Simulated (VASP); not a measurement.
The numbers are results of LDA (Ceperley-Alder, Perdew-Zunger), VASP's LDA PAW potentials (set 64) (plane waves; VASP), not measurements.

The input files of a VASP run:

### INCAR
```
# general
SYSTEM =TiGe2
PREC   =Accurate
ENCUT  =400
LREAL  =F
LASPH  =T
ICHARG =11

# electronic loop
EDIFF  =1E-7
NELM   =100
ALGO   =Normal
LMAXMIX=4

# smearing
ISMEAR =0
SIGMA  =0.05

# output
LWAVE  =F
LCHARG =F
LORBIT =11
```

KPOINTS:
```
k-points along high-symmetry lines
10
Line-mode
Reciprocal
  0.000000   0.000000   0.000000 ! GAMMA
  0.500000   0.000000   0.500000 ! Y

  0.500000   0.000000   0.500000 ! Y
  1.000000   0.500000   0.500000 ! T

  1.000000   0.500000   0.500000 ! T
  0.500000   0.500000   0.000000 ! Z

  0.500000   0.500000   0.000000 ! Z
  0.000000   0.000000   0.000000 ! GAMMA

  0.000000   0.000000   0.000000 ! GAMMA
  0.000000   0.417241   0.417241 ! SIGMA_0

  1.000000   0.582759   0.582759 ! U_0
  1.000000   0.500000   0.500000 ! T

  0.500000   0.000000   0.500000 ! Y
  0.500000   0.247282   0.747282 ! C_0

  0.500000   0.752718   0.252718 ! A_0
  0.500000   0.500000   0.000000 ! Z

  0.000000   0.000000   0.000000 ! GAMMA
  0.500000   0.500000   0.500000 ! L
```

File POSCAR:
```
TiGe2
6.0405410
  0.0000000000   0.6974531579   0.7166303406
  0.4098571352   0.0000000000   0.7166303406
  0.4098571352   0.6974531579   0.0000000000
Ti Ge
2 4
Cart
  0.6147857029   1.0461797368   1.0749455109
  0.4098571352   0.6974531579   0.7166303406
  0.2049285676   0.1132606100   0.3583151703
  0.2049285676   0.5841925479   0.3583151703
  0.4098571352   0.2354659690   0.7166303406
  0.4098571352   1.1594403468   0.7166303406
```

POTCAR, in this order: Ti_sv Ge_d (LDA.64 set). Program: vasp_std. Read from the step before: CHGCAR.

The resulting files:

### OSZICAR
```
       N       E                     dE             d eps       ncg     rms          rms(c)
DAV:   1     0.849010982687E+03    0.84901E+03   -0.32571E+04 10672   0.384E+03
DAV:   2     0.123032307477E+03   -0.72598E+03   -0.70198E+03  8640   0.895E+02
DAV:   3    -0.258480604260E+02   -0.14888E+03   -0.14408E+03 10488   0.241E+02
DAV:   4    -0.410587028622E+02   -0.15211E+02   -0.15041E+02 12272   0.751E+01
DAV:   5    -0.418763287967E+02   -0.81763E+00   -0.81697E+00 11240   0.150E+01
DAV:   6    -0.419078515198E+02   -0.31523E-01   -0.31520E-01 13096   0.257E+00
DAV:   7    -0.419084607994E+02   -0.60928E-03   -0.60927E-03 11408   0.336E-01
DAV:   8    -0.419084775227E+02   -0.16723E-04   -0.16723E-04 12832   0.548E-02
DAV:   9    -0.419084779889E+02   -0.46624E-06   -0.46652E-06 10832   0.804E-03
DAV:  10    -0.419084780028E+02   -0.13939E-07   -0.13363E-07  7632   0.145E-03
   1 F= -.41908478E+02 E0= -.41907706E+02  d E =-.154395E-02
```

OUTCAR:
```
 val. band max:        8.7921880098   @ k =   0.0000   0.3709   0.3709

 cond. band min:       8.8319540010   @ k =   0.0000   0.2318   0.2318



 k-point     1 :       0.0000    0.0000    0.0000
  band No.  band energies     occupation
      1     -46.8274      2.00000
      2     -46.8045      2.00000
      3     -23.5825      2.00000
      4     -23.5724      2.00000
      5     -23.5299      2.00000
      6     -23.5150      2.00000
      7     -23.4788      2.00000
      8     -23.4765      2.00000
      9     -15.5335      2.00000
     10     -15.5044      2.00000
     11     -15.4769      2.00000
     12     -15.4530      2.00000
     13     -15.4264      2.00000
     14     -15.4190      2.00000
     15     -15.4168      2.00000
     16     -15.4031      2.00000
     17     -15.3982      2.00000
     18     -15.3960      2.00000
     19     -15.3808      2.00000
     20     -15.3583      2.00000
     21     -15.3540      2.00000
     22     -15.3525      2.00000
     23     -15.3474      2.00000
     24     -15.3452      2.00000
     25     -15.3271      2.00000
     26     -15.3248      2.00000
     27     -15.3106      2.00000
     28     -15.2641      2.00000
     29      -4.1463      2.00000
     30       1.3987      2.00000
     31       1.9910      2.00000
     32       3.8051      2.00000
     33       4.0311      2.00000
     34       4.4466      2.00000
     35       5.2595      2.00000
     36       6.4102      2.00000
     37       7.0159      2.00000
     38       7.0984      2.00000
     39       7.3333      2.00000
     40       7.5817      2.00000
     41       8.1428      2.00000
     42      10.7774      0.00000
     43      11.5272      0.00000
     44      11.6366      0.00000
     45      12.0388      0.00000
     46      12.2346      0.00000
     47      12.5268      0.00000
     48      12.5372      0.00000

 k-point     2 :       0.0556    0.0000    0.0556
  band No.  band energies     occupation
      1     -46.8274      2.00000
...
```

The density is held fixed in this step, so its total energy and stress have no physical meaning. The crystal is a metal in this run: the "val. band max" and "cond. band min" in OUTCAR are levels on either side of the Fermi level at the sampled k-points, not the edges of a gap.

The structure comes from a computed database's TiGe2 entry (Fddd); how it stands against other phases isn't given here. It was relaxed first.
